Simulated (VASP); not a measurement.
A VASP calculation is set up with these files.

INCAR:
```
SYSTEM = SnTe
PREC = Accurate
ENCUT = 520
EDIFF = 1E-6
NELM = 60
ALGO = Normal
LREAL = .FALSE.
LASPH = .TRUE.
ISMEAR = 0
SIGMA = 0.05
GGA = PE
LMAXMIX = 4
LWAVE = .FALSE.
LCHARG = .FALSE.
ISIF = 2
```

### KPOINTS
```
Automatic mesh
0
Gamma
6 6 6
0 0 0
```

File POSCAR:
```
SnTe
1
    0.0000000000     3.1600000000     3.1600000000
    3.1600000000     0.0000000000     3.1600000000
    3.1600000000     3.1600000000     0.0000000000
Sn Te
1 1
Direct
  0.0000000000   0.0000000000   0.0000000000
  0.5000000000   0.5000000000   0.5000000000
```

POTCAR, in this order: Te Sn_d (PBE.64 set). Program: vasp_std.

The run wrote:

standard output:
```
 POSCAR found type information on POSCAR SnTe
 POSCAR found :  2 types and       2 ions
 Reading from existing POTCAR
 Reading from existing POTCAR
 WARNING: type information on POSCAR and POTCAR are incompatible
 POTCAR overwrites the type information in POSCAR
 typ   1 type information:  Sn Te
 WARNING: type information on POSCAR and POTCAR are incompatible
 POTCAR overwrites the type information in POSCAR
 typ   2 type information:  Te Sn
 LDA part: xc-table for (Slater+PW92), standard interpolation
 POSCAR, INCAR and KPOINTS ok, starting setup
 WAVECAR not read
 entering main loop
       N       E                     dE             d eps       ncg     rms          rms(c)
DAV:   1     0.122569819881E+03    0.12257E+03   -0.98775E+03   454   0.168E+03
DAV:   2     0.396449028184E+01   -0.11861E+03   -0.11657E+03   454   0.376E+02
DAV:   3    -0.730497173108E+01   -0.11269E+02   -0.11101E+02   616   0.987E+01
DAV:   4    -0.759239595883E+01   -0.28742E+00   -0.28689E+00   472   0.178E+01
DAV:   5    -0.760268924434E+01   -0.10293E-01   -0.10293E-01   644   0.335E+00    0.494E+00
DAV:   6    -0.754818429001E+01    0.54505E-01   -0.13343E-01   560   0.285E+00    0.316E+00
DAV:   7    -0.754929322810E+01   -0.11089E-02   -0.55425E-02   570   0.140E+00    0.789E-01
DAV:   8    -0.754925693644E+01    0.36292E-04   -0.76961E-03   532   0.831E-01    0.191E-01
DAV:   9    -0.754940269310E+01   -0.14576E-03   -0.50432E-04   546   0.243E-01    0.287E-02
DAV:  10    -0.754940493519E+01   -0.22421E-05   -0.61009E-05   520   0.784E-02    0.167E-02
DAV:  11    -0.754941115535E+01   -0.62202E-05   -0.36213E-05   478   0.556E-02    0.240E-02
DAV:  12    -0.754941075559E+01    0.39975E-06   -0.27619E-06   524   0.141E-02
   1 F= -.75494108E+01 E0= -.75490940E+01  d E =-.633554E-03
```

OUTCAR:
```
------------------------ aborting loop because EDIFF is reached ----------------------------------------
  FORCE on cell =-STRESS in cart. coord.  units (eV):
  Direction    XX          YY          ZZ          XY          YZ          ZX
  --------------------------------------------------------------------------------------
  Total        0.6936652      0.6936652      0.6936652      0.0000000      0.0000000      0.0000000
  in kB       17.6104015     17.6104015     17.6104015      0.0000000      0.0000000      0.0000000
  external PRESSURE =      17.6104015 kB  Pullay stress =       0.0000000 kB
  volume of cell :       63.11
      direct lattice vectors                 reciprocal lattice vectors
     0.000000000  3.160000000  3.160000000    -0.158227848  0.158227848  0.158227848
     3.160000000  0.000000000  3.160000000     0.158227848 -0.158227848  0.158227848
     3.160000000  3.160000000  0.000000000     0.158227848  0.158227848 -0.158227848
 POSITION                                       TOTAL-FORCE (eV/Angst)
 -----------------------------------------------------------------------------------
      0.00000      0.00000      0.00000         0.000000     -0.000000     -0.000000
      3.16000      3.16000      3.16000        -0.000000      0.000000      0.000000
 -----------------------------------------------------------------------------------
    total drift:                                0.000000      0.000000      0.000000
  FREE ENERGIE OF THE ION-ELECTRON SYSTEM (eV)
  ---------------------------------------------------
  free  energy   TOTEN  =        -7.5494107556 eV

  energy  without entropy=       -7.5487772016  energy(sigma->0) =       -7.54909398
```
(Selected blocks of OUTCAR.)

Question: From input and log, find the fault in this run and mend it.

Answer: The cause: POTCAR lists the elements in another order than POSCAR. The run ends without an error. Here the results hardly change, since swapping the two elements in rock salt gives the same crystal, only shifted; the tiny difference in pressure is numerical noise. In structures whose sites are not equivalent, the same mistake computes a different crystal. To mend it, use POTCAR Sn_d Te of the PBE.64 set.

The mended run (PBE GGA, plane waves, VASP's PBE PAW potentials (set 64)) converges, and its OSZICAR ends with
```
   1 F= -.75494108E+01 E0= -.75490940E+01  d E =-.633659E-03
```

The compound is SnTe in the rock salt structure, which distorts at low temperature. The cell was not relaxed at this level.
